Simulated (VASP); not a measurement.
Calculation: PBE GGA, VASP's PBE PAW potentials (set 64) (plane waves; VASP).

A VASP calculation is set up with these files.

File KPOINTS:
```
kpoints
0
Gamma
 9 9 9
0 0 0
```

### POSCAR
```
KF
1.0
  0.0000000000   2.6544150000   2.6544150000
  2.6544150000   0.0000000000   2.6544150000
  2.6544150000   2.6544150000   0.0000000000
K F
1 1
Cart
  0.0000000000   0.0000000000   0.0000000000
  2.6544150000   2.6544150000   2.6544150000
```

### INCAR
```
! general
SYSTEM = KF
PREC   = Accurate
ENCUT  = 400
LREAL  = F   ! projection in real space or not
LASPH  = T   ! aspherical one-centre terms

! electronic loop
EDIFF  = 1E-6
NELM   = 100   ! most electronic steps
ALGO   = Normal

! smearing
ISMEAR = -1   ! Fermi-Dirac
SIGMA  = 0.02   ! width (eV)

! functional
GGA    = PE   ! PBE

! ions
ISIF   = 2   ! forces and stress, cell fixed

! output
LWAVE  = F
LCHARG = F
```

POTCAR, in this order: K_sv F (PBE.64 set). Program: vasp_std.

At this cut-off the stress carries a Pulay error, which pulls relaxed volumes low.

Q: What does the run give for the energy per atom (σ→0), pressure, band gap (on the k-mesh)?

A: 
| Item | Result |
|---|---|
| energy per atom (σ→0) | -4.149 eV/atom |
| band gap (on the k-mesh) | 6.29 eV |
| pressure | -26.1 kbar |

File OSZICAR:
```
...
DAV:   7    -0.830158949532E+01    0.28769E-01   -0.11744E-01  1132   0.293E+00    0.239E+00
DAV:   8    -0.829646458999E+01    0.51249E-02   -0.52584E-02   900   0.264E+00    0.200E-01
DAV:   9    -0.829800141932E+01   -0.15368E-02   -0.67452E-03  1120   0.663E-01    0.120E-01
DAV:  10    -0.829856604692E+01   -0.56463E-03   -0.10771E-03   908   0.324E-01    0.589E-02
DAV:  11    -0.829866138266E+01   -0.95336E-04   -0.41211E-04   908   0.163E-01    0.214E-02
DAV:  12    -0.829865073036E+01    0.10652E-04   -0.71157E-05  1076   0.701E-02    0.666E-03
DAV:  13    -0.829865019990E+01    0.53046E-06   -0.47143E-06   912   0.214E-02
   1 F= -.82986502E+01 E0= -.82986502E+01  d E =-.181277E-10
```

The structure comes from a computed database's KF entry; how it stands against other phases isn't given here. The cell was not relaxed at this level.
